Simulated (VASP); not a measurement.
These are PW91 GGA, VASP's PBE PAW potentials (set 64) (plane waves; VASP 6.6.1) values and carry that method's errors.

A VASP calculation is set up with these files.

### POSCAR
```
Yb
5.4544940
  0.0000000000   0.5000000398   0.5000000398
  0.5000000398   0.0000000000   0.5000000398
  0.5000000398   0.5000000398   0.0000000000
Yb
1
Direct
  0.0000000000   0.0000000000   0.0000000000
```

File KPOINTS:
```
Automatic mesh
0
gamma
8 8 8
0 0 0
```

INCAR:
```
! general
SYSTEM   =  Yb
PREC     =  Accurate
ENCUT    =  520
LREAL    =  F
LASPH    =  T

! electronic loop
EDIFF    =  1E-7
NELM     =  100
ALGO     =  Normal
LMAXMIX  =  6

! smearing
ISMEAR   =  0
SIGMA    =  0.05

! functional
GGA      =  91

! ions
ISIF     =  2

! output
LWAVE    =  F
LCHARG   =  F
```

POTCAR, in this order: Yb_2 (PBE.64 set). Program: vasp_std.

Output

### OSZICAR
```
       N       E                     dE             d eps       ncg     rms          rms(c)
DAV:   1     0.329746677933E+01    0.32975E+01   -0.42708E+03   480   0.851E+02
DAV:   2    -0.144676043174E+01   -0.47442E+01   -0.46505E+01   584   0.511E+01
DAV:   3    -0.147971188308E+01   -0.32951E-01   -0.32951E-01   656   0.482E+00
DAV:   4    -0.147981515765E+01   -0.10327E-03   -0.10327E-03   656   0.220E-01
DAV:   5    -0.147981518717E+01   -0.29517E-07   -0.29707E-07   584   0.432E-03    0.736E+00
DAV:   6    -0.148742659418E+01   -0.76114E-02   -0.15623E-03   568   0.356E-01    0.443E+00
DAV:   7    -0.149293751339E+01   -0.55109E-02   -0.36003E-03   552   0.544E-01    0.575E-02
DAV:   8    -0.149299129666E+01   -0.53783E-04   -0.17256E-04   496   0.116E-01    0.166E-02
DAV:   9    -0.149300009776E+01   -0.88011E-05   -0.12429E-05   584   0.330E-02    0.557E-03
DAV:  10    -0.149299864526E+01    0.14525E-05   -0.65237E-06   480   0.211E-02    0.427E-03
DAV:  11    -0.149299871526E+01   -0.70008E-07   -0.22751E-07   544   0.432E-03
   1 F= -.14929987E+01 E0= -.14924313E+01  d E =-.113490E-02
```

OUTCAR:
```
------------------------ aborting loop because EDIFF is reached ----------------------------------------
  FORCE on cell =-STRESS in cart. coord.  units (eV):
  Direction    XX          YY          ZZ          XY          YZ          ZX
  --------------------------------------------------------------------------------------
  Total       -0.1024657     -0.1024657     -0.1024657     -0.0000000     -0.0000000      0.0000000
  in kB       -4.0465563     -4.0465563     -4.0465563     -0.0000000     -0.0000000      0.0000000
  external PRESSURE =      -4.0465563 kB  Pullay stress =       0.0000000 kB
  volume of cell :       40.57
      direct lattice vectors                 reciprocal lattice vectors
     0.000000000  2.727247217  2.727247217    -0.183335048  0.183335048  0.183335048
     2.727247217  0.000000000  2.727247217     0.183335048 -0.183335048  0.183335048
     2.727247217  2.727247217  0.000000000     0.183335048  0.183335048 -0.183335048
 POSITION                                       TOTAL-FORCE (eV/Angst)
 -----------------------------------------------------------------------------------
      0.00000      0.00000      0.00000         0.000000      0.000000      0.000000
 -----------------------------------------------------------------------------------
    total drift:                               -0.000000     -0.000000      0.000000
  FREE ENERGIE OF THE ION-ELECTRON SYSTEM (eV)
  ---------------------------------------------------
  free  energy   TOTEN  =        -1.4929987153 eV

  energy  without entropy=       -1.4918638159  energy(sigma->0) =       -1.49243127
```
(Selected blocks of OUTCAR.)

OUTCAR:
```
 val. band max:        1.1595589504   @ k =  -0.3750   0.3750   0.0000

 cond. band min:       1.4167172838   @ k =  -0.2500   0.5000   0.2500


 Fermi energy:         1.4002515725

 k-point     1 :       0.0000    0.0000    0.0000
  band No.  band energies     occupation
      1     -21.6963      2.00000
      2     -21.6963      2.00000
      3     -21.6963      2.00000
      4      -3.4926      2.00000
      5       4.3442      0.00000
      6       4.3442      0.00000
      7       4.3442      0.00000
      8       6.3015      0.00000

 k-point     2 :       0.1250    0.0000    0.0000
  band No.  band energies     occupation
      1     -21.7344      2.00000
      2     -21.7015      2.00000
      3     -21.7015      2.00000
      4      -3.1685      2.00000
      5       3.8673      0.00000
      6       4.4835      0.00000
      7       4.4835      0.00000
      8       6.1126      0.00000

 k-point     3 :       0.2500    0.0000    0.0000
  band No.  band energies     occupation
      1     -21.8248      2.00000
      2     -21.7138      2.00000
      3     -21.7138      2.00000
      4      -2.2703      2.00000
      5       2.9536      0.00000
      6       4.5358      0.00000
      7       4.5358      0.00000
      8       6.2161      0.00000

 k-point     4 :       0.3750    0.0000    0.0000
  band No.  band energies     occupation
      1     -21.9131      2.00000
      2     -21.7262      2.00000
      3     -21.7262      2.00000
      4      -1.0582      2.00000
      5       2.0721      0.00000
      6       4.2631      0.00000
      7       4.2631      0.00000
      8       7.0929      0.00000

 k-point     5 :       0.5000    0.0000    0.0000
  band No.  band energies     occupation
      1     -21.9490      2.00000
      2     -21.7313      2.00000
      3     -21.7313      2.00000
      4      -0.2878      2.00000
      5       1.5377      0.00010
      6       4.1242      0.00000
      7       4.1242      0.00000
...
```

The 4f electrons are frozen in the core of the potential, so the 4f levels are missing from the bands. The 4f shell of divalent Yb is full and carries no moment. The run gives a metal, so the lines "val. band max" and "cond. band min" don't bound a gap.

The compound is Yb in the fcc structure. This cell is one point of a volume scan, at 1.03 of the reference volume.
